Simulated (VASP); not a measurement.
# H on Ni(100): which site?, part 3 of 7

Where does H sit on Ni(100), and how strongly does it bind?

VASP 6.6.1, plane waves and PAW; the level of theory is named at each step.

Still holding for the runs below: The magnetic state follows from one typed start and may not be the lowest.

So far. Step 3 (The bulk reference, job self-consistent run, k-mesh …): The run ends at a pressure of 0.15 GPa. Step 4 (Relaxing the slab): The run ended after 3 ionic steps, 0.037 eV below its first step, once the forces on the free atoms met EDIFFG = -0.03.

### 5. Vacuum level and density of states

Level of this step: PBE, spin-polarised from a ferromagnetic start; plane waves and PAW (Ni) (VASP).

A static run writes the electrostatic potential without exchange and correlation (LVHAR), which is flat in the vacuum and gives the level to count from. The dipole correction cancels the field that unlike faces would set up across the vacuum.

Input file INCAR:

```
SYSTEM = Ni
PREC = Normal
ENCUT = 320
EDIFF = 1E-06
NELM = 120
ISMEAR = 1
SIGMA = 0.15
LREAL = Auto
ALGO = Fast
GGA = PE
NBANDS = 117
ISPIN = 2
MAGMOM = 1 1 1 1 1 1 1 1 1 1 1 1 1 1 1 1
LASPH = .TRUE.
LMAXMIX = 4
LORBIT = 11
LWAVE = .FALSE.
LCHARG = .FALSE.
KPAR = 2
NCORE = 2
IDIPOL = 3
LDIPOL = .TRUE.
DIPOL = 0.5 0.5 0.5
LVHAR = .TRUE.
LVACPOTAV = .TRUE.
NEDOS = 1500
```

Input file POSCAR:

```
Ni
1.0
    4.9723391484      0.0000000000      0.0000000000
    0.0000000000      4.9723391484      0.0000000000
    0.0000000000      0.0000000000     20.2739620953
Ni
16
Selective dynamics
Direct
    0.2500000000      0.2500000000      0.3699326200  F F F
    0.7500000000      0.2500000000      0.3699326200  F F F
    0.2500000000      0.7500000000      0.3699326200  F F F
    0.7500000000      0.7500000000      0.3699326200  F F F
    0.0000000000      0.0000000000      0.4566442100  F F F
    0.5000000000      0.0000000000      0.4566442100  F F F
    0.0000000000      0.5000000000      0.4566442100  F F F
    0.5000000000      0.5000000000      0.4566442100  F F F
    0.2500000000      0.2500000000      0.5448814622  T T T
    0.7500000000      0.2500000000      0.5448814622  T T T
    0.2500000000      0.7500000000      0.5448814622  T T T
    0.7500000000      0.7500000000      0.5448814622  T T T
    0.0000000000      0.0000000000      0.6289298139  T T T
    0.5000000000      0.0000000000      0.6289298139  T T T
    0.0000000000      0.5000000000      0.6289298139  T T T
    0.5000000000      0.5000000000      0.6289298139  T T T
```

Input file KPOINTS:

```
Automatic mesh
0
Gamma
5 5 1
0 0 0
```

The projector-augmented-wave data sets are Ni (PBE family, release 64).

Started as:

```console
$ mpirun -np 4 vasp_std
```

Log:

```text
[... set-up lines as in an earlier step ...]
 entering main loop
       N       E                     dE             d eps       ncg     rms          rms(c)
DAV:   1     0.993849526225E+03    0.99385E+03   -0.53342E+04  2816   0.105E+03
DAV:   2    -0.839959018011E+01   -0.10022E+04   -0.93975E+03  2808   0.279E+02
DAV:   3    -0.930086673445E+02   -0.84609E+02   -0.76992E+02  3018   0.110E+02
DAV:   4    -0.949798409169E+02   -0.19712E+01   -0.19613E+01  3024   0.198E+01
DAV:   5    -0.950297210753E+02   -0.49880E-01   -0.49878E-01  4176   0.184E+00    0.361E+01
RMM:   6    -0.924229799662E+02    0.26067E+01   -0.13283E+02  3053   0.592E+01    0.440E+01
RMM:   7    -0.106854052638E+03   -0.14431E+02   -0.33958E+01  3082   0.258E+01    0.691E+01
RMM:   8    -0.113394753751E+03   -0.65407E+01   -0.12916E+01  3215   0.173E+01    0.743E+01
RMM:   9    -0.842893384165E+02    0.29105E+02   -0.86715E+00  3196   0.138E+01    0.385E+01
RMM:  10    -0.851852584701E+02   -0.89592E+00   -0.93686E+00  3190   0.139E+01    0.413E+01
RMM:  11    -0.787379380232E+02    0.64473E+01   -0.73259E+00  3299   0.129E+01    0.301E+01
RMM:  12    -0.785880718648E+02    0.14987E+00   -0.16019E+00  3096   0.521E+00    0.209E+01
RMM:  13    -0.792160967850E+02   -0.62802E+00   -0.16500E+00  3249   0.403E+00    0.100E+01
RMM:  14    -0.794312128330E+02   -0.21512E+00   -0.61304E-01  3249   0.207E+00    0.627E+00
RMM:  15    -0.795101835793E+02   -0.78971E-01   -0.12052E-01  3217   0.112E+00    0.437E+00
RMM:  16    -0.796068925226E+02   -0.96709E-01   -0.54412E-02  3271   0.760E-01    0.523E+00
RMM:  17    -0.795534577910E+02    0.53435E-01   -0.11533E-02  3269   0.336E-01    0.546E+00
RMM:  18    -0.798889464001E+02   -0.33549E+00   -0.37084E-01  3945   0.152E+00    0.406E+00
RMM:  19    -0.799939196244E+02   -0.10497E+00   -0.12394E-01  3675   0.937E-01    0.229E+00
RMM:  20    -0.804393354792E+02   -0.44542E+00   -0.12857E-01  3632   0.889E-01    0.158E+00
RMM:  21    -0.805121276097E+02   -0.72792E-01   -0.11019E-02  3285   0.329E-01    0.123E+00
RMM:  22    -0.806382249799E+02   -0.12610E+00   -0.25102E-02  3451   0.372E-01    0.594E-01
RMM:  23    -0.807444366577E+02   -0.10621E+00   -0.18243E-02  3414   0.264E-01    0.794E-01
RMM:  24    -0.807771832835E+02   -0.32747E-01   -0.61802E-03  3384   0.173E-01    0.468E-01
RMM:  25    -0.807858635160E+02   -0.86802E-02   -0.24598E-03  3355   0.155E-01    0.226E-01
RMM:  26    -0.807934260340E+02   -0.75625E-02   -0.10337E-03  3279   0.917E-02    0.478E-01
RMM:  27    -0.807999223355E+02   -0.64963E-02   -0.90279E-04  3373   0.889E-02    0.170E-01
RMM:  28    -0.808014441698E+02   -0.15218E-02   -0.20425E-04  3299   0.415E-02    0.769E-02
RMM:  29    -0.808029141938E+02   -0.14700E-02   -0.10508E-04  3330   0.287E-02    0.442E-02
RMM:  30    -0.808058211454E+02   -0.29070E-02   -0.15805E-04  3389   0.239E-02    0.916E-02
RMM:  31    -0.808070968434E+02   -0.12757E-02   -0.38864E-05  3291   0.184E-02    0.253E-02
RMM:  32    -0.808078050614E+02   -0.70822E-03   -0.14896E-05  2946   0.910E-03    0.158E-02
RMM:  33    -0.808087278984E+02   -0.92284E-03   -0.20335E-05  2862   0.853E-03    0.617E-03
RMM:  34    -0.808093844505E+02   -0.65655E-03   -0.22051E-05  2788   0.761E-03    0.872E-03
RMM:  35    -0.808096130454E+02   -0.22859E-03   -0.49380E-06  2494   0.475E-03    0.390E-03
RMM:  36    -0.808096869477E+02   -0.73902E-04   -0.16030E-06  2285   0.296E-03    0.155E-03
RMM:  37    -0.808097104286E+02   -0.23481E-04   -0.39158E-07  2082   0.168E-03    0.136E-03
RMM:  38    -0.808097210079E+02   -0.10579E-04   -0.23180E-07  1939   0.121E-03    0.152E-03
RMM:  39    -0.808097277688E+02   -0.67609E-05   -0.21779E-07  2040   0.122E-03    0.119E-03
RMM:  40    -0.808097302853E+02   -0.25164E-05   -0.39416E-08  1490   0.722E-04    0.744E-04
RMM:  41    -0.808097320863E+02   -0.18010E-05   -0.32290E-08  1633   0.769E-04    0.545E-04
RMM:  42    -0.808097325828E+02   -0.49656E-06   -0.14472E-08  1247   0.576E-04
 -----------------------------------------------------------------------------
|                                                                             |
|           W    W    AA    RRRRR   N    N  II  N    N   GGGG   !!!           |
|           W    W   A  A   R    R  NN   N  II  NN   N  G    G  !!!           |
|           W    W  A    A  R    R  N N  N  II  N N  N  G       !!!           |
|           W WW W  AAAAAA  RRRRR   N  N N  II  N  N N  G  GGG   !            |
|           WW  WW  A    A  R   R   N   NN  II  N   NN  G    G                |
|           W    W  A    A  R    R  N    N  II  N    N   GGGG   !!!           |
|                                                                             |
|     Did not find any points to average over, which means that no vacuum     |
|     field-free region was found. Please increase the size of  your cell     |
|     in the dimension of the dipole correction to obtain accurate            |
|     workfunction values.                                                    |
|                                                                             |
 -----------------------------------------------------------------------------

   1 F= -.80809733E+02 E0= -.80809960E+02  d E =0.681065E-03  mag=    11.7192
```

Run time: 2.8 min. Hardware: 4 MPI ranks of Intel Xeon Platinum 8259CL at 2.50GHz (Skylake/Cascade Lake), shared host; peak memory 1 GiB.

From OUTCAR (step 5):

```text
   NELECT =     160.0000    total number of electrons

 dipolmoment           0.000000      0.000000      0.000289 electrons x Angstroem

 E-fermi :   0.1371

 spin component 1
 k-point     1 :       0.0000    0.0000    0.0000
  band No.  band energies     occupation
    ...
     79      -0.4551      1.00000
     80      -0.4234      1.00000
     81      -0.3848      1.00000
     82      -0.1092      1.02114
     83      -0.0835      1.02893
     84       0.2913     -0.02780
     85       0.7250     -0.00000
     86       0.7250     -0.00000
     87       0.7315     -0.00000
     88       0.7315     -0.00000
    ...

 k-point     2 :       0.2000    0.0000    0.0000
  band No.  band energies     occupation
    ...
     81      -0.4835      1.00000
     82      -0.4305      1.00000
     83      -0.2882      1.00023
     84      -0.2728      1.00038
     85      -0.2042      1.00298
     86       0.7820     -0.00000
     87       1.0782     -0.00000
     88       1.2114     -0.00000
     89       1.2156     -0.00000
     90       1.4061     -0.00000
    ...

  Total       -7.3622908     -7.3622908     -2.6344581      0.0000000     -0.0000000      0.0000000
  in kB      -23.5322488    -23.5322488     -8.4205752      0.0000000     -0.0000000      0.0000000
  external PRESSURE =     -18.4950243 kB  Pullay stress =       0.0000000 kB

 POSITION                                       TOTAL-FORCE (eV/Angst)
 -----------------------------------------------------------------------------------
      1.24308      1.24308      7.50000        -0.000000      0.000000      0.290882
      3.72925      1.24308      7.50000        -0.000000      0.000000      0.290882
      1.24308      3.72925      7.50000        -0.000000      0.000000      0.290882
      3.72925      3.72925      7.50000         0.000000     -0.000000      0.290882
      0.00000      0.00000      9.25799        -0.000000     -0.000000     -0.272666
      2.48617      0.00000      9.25799         0.000000     -0.000000     -0.272666
      0.00000      2.48617      9.25799        -0.000000      0.000000     -0.272666
      2.48617      2.48617      9.25799         0.000000     -0.000000     -0.272666
      1.24308      1.24308     11.04691        -0.000000     -0.000000     -0.000545
      3.72925      1.24308     11.04691        -0.000000     -0.000000     -0.000545
      1.24308      3.72925     11.04691        -0.000000     -0.000000     -0.000545
      3.72925      3.72925     11.04691         0.000000     -0.000000     -0.000545
      0.00000      0.00000     12.75090        -0.000000     -0.000000     -0.017671
      2.48617      0.00000     12.75090         0.000000     -0.000000     -0.017671
      0.00000      2.48617     12.75090         0.000000     -0.000000     -0.017671
      2.48617      2.48617     12.75090        -0.000000      0.000000     -0.017671
 -----------------------------------------------------------------------------------
    total drift:                                0.000000      0.000000      0.096903

  FREE ENERGIE OF THE ION-ELECTRON SYSTEM (eV)
  ---------------------------------------------------
  free  energy   TOTEN  =       -80.8097325828 eV

  energy  without entropy=      -80.8104136481  energy(sigma->0) =      -80.80995960

 vacuum level on the upper side and lower side of the slab         5.015         5.012

 magnetization (x)
# of ion       s       p       d       tot
------------------------------------------
    1       -0.001  -0.018   0.795   0.776
    2       -0.001  -0.018   0.795   0.776
    3       -0.001  -0.018   0.795   0.776
    4       -0.001  -0.018   0.795   0.776
    5       -0.006  -0.025   0.756   0.725
    6       -0.006  -0.025   0.756   0.725
    7       -0.006  -0.025   0.756   0.725
    8       -0.006  -0.025   0.756   0.725
    9       -0.006  -0.025   0.757   0.726
   10       -0.006  -0.025   0.757   0.726
   11       -0.006  -0.025   0.757   0.726
   12       -0.006  -0.025   0.757   0.726
   13       -0.001  -0.019   0.790   0.770
   14       -0.001  -0.019   0.790   0.770
   15       -0.001  -0.019   0.790   0.770
   16       -0.001  -0.019   0.790   0.770
--------------------------------------------------
tot         -0.058  -0.349  12.396  11.988

[... 8 parts as in an earlier step ...]

[... 14 further parts left out ...]
```

This step gave:

```
electronic cycles                          : 42
Fermi energy                               : 0.1371 eV
dipole moment                              : 0, 0, 2.89e-4 e·Å
vacuum levels                              : 5.035, 5.033 eV
work functions of the upper and lower face : 4.898, 4.896 eV
```

Zero at the Fermi level. Planar average of the electrostatic potential against height:

height (Å), planar average of the electrostatic potential (eV) and a bar from the least value:
```
      0.0        4.9 ##############################
      0.5        4.9 ##############################
      1.0        4.9 ##############################
      1.5        4.9 ##############################
      2.0        4.9 ##############################
      2.5        4.9 ##############################
      3.0        4.9 ##############################
      3.5        4.9 ##############################
      4.0        4.9 ##############################
      4.5        4.9 ##############################
      5.0        4.8 ##############################
      5.5        4.7 ##############################
      6.0        4.0 #############################
      6.5        1.9 ##########################
      7.0       -6.7 ##############
      7.5      -17.2 
      8.0       -7.1 ##############
      8.5       -2.6 ####################
      9.0      -14.1 ####
      9.5      -14.4 ####
     10.0       -2.7 ####################
     10.5       -6.1 ###############
     11.0      -17.3 
     11.5       -8.8 ############
     12.0       -3.0 ###################
     12.5      -14.2 ####
     13.0      -14.0 ####
     13.5       -1.1 ######################
     14.0        3.3 ############################
     14.5        4.4 #############################
     15.0        4.8 ##############################
     15.5        4.9 ##############################
     16.0        4.9 ##############################
     16.5        4.9 ##############################
     17.0        4.9 ##############################
     17.5        4.9 ##############################
     18.0        4.9 ##############################
     18.5        4.9 ##############################
     19.0        4.9 ##############################
     19.5        4.9 ##############################
     20.0        4.9 ##############################
```

Density of states in the PAW spheres, an atom over height of the layer and energy from the Fermi level.

Values in states/eV, 22 rows by 4 columns, each cell a mean:
```
1.04 1.10 1.09 1.09
2.15 1.50 1.50 2.02
2.27 1.60 1.53 2.22
3.80 3.14 2.99 3.78
3.55 2.32 2.28 3.50
2.90 2.58 2.52 2.86
2.42 1.96 1.92 2.36
2.00 2.43 2.43 2.01
1.32 1.74 1.73 1.28
1.19 2.00 2.00 1.23
0.88 1.56 1.64 0.96
0.61 1.47 1.65 0.73
0.35 0.76 0.86 0.42
0.21 0.40 0.44 0.24
0.13 0.24 0.25 0.14
0.10 0.16 0.16 0.10
0.08 0.09 0.09 0.08
0.10 0.18 0.19 0.11
0.05 0.07 0.07 0.05
0.03 0.08 0.09 0.03
0.03 0.08 0.09 0.03
0.02 0.05 0.06 0.02
```
Columns: height of the layer (Å) from 7.5 to 12.8; rows upwards: energy from the Fermi level (eV) from -7.9 to 0.5.

Force by atom:

```csv
atom,x (eV/Å),y (eV/Å),z (eV/Å),size
Ni1,0.000,0.000,0.291,0.291
Ni2,0.000,0.000,0.291,0.291
Ni3,0.000,0.000,0.291,0.291
Ni4,0.000,0.000,0.291,0.291
Ni5,0.000,0.000,-0.273,0.273
Ni6,0.000,0.000,-0.273,0.273
Ni7,0.000,0.000,-0.273,0.273
Ni8,0.000,0.000,-0.273,0.273
Ni9,0.000,0.000,-0.001,0.001
Ni10,0.000,0.000,-0.001,0.001
Ni11,0.000,0.000,-0.001,0.001
Ni12,0.000,0.000,-0.001,0.001
Ni13,0.000,0.000,-0.018,0.018
Ni14,0.000,0.000,-0.018,0.018
Ni15,0.000,0.000,-0.018,0.018
Ni16,0.000,0.000,-0.018,0.018
```

The map of layer states is cut here 0.5 eV above the Fermi level, so it leaves out the states above that.

The vacuum level lies 4.90 eV above the Fermi level at the upper face; both faces agree, as the slab has next to no dipole.

The program found no field-free point at its default tolerance, and its printed vacuum level lies off the flat part of the planar average, by -0.02 eV at the upper face; the levels here are read from the flat part.

On this mesh the fine structure of the density of states is sampling noise, and high empty states may be cut by the number of bands.

(Part 3 of 7 ends here.)

[Lines on the potential files, build, host, timing and source positions are cut from VASP's logs without a mark.]

[Logs are printed without paths, hosts, clocks, repeated set-up lines and the standing remarks that a program may print on its own settings, such as how far it seeks lower states.]

[Hosts, paths, dates, database ids (printed as entryN), source tags and the programs' standing remarks are cut or masked in the printed files.]

[Runs that stopped without an error message from VASP are left out.]

[In band tables of VASP the shares of atoms and orbitals are scaled to a sum of 1 inside the atoms' spheres.]
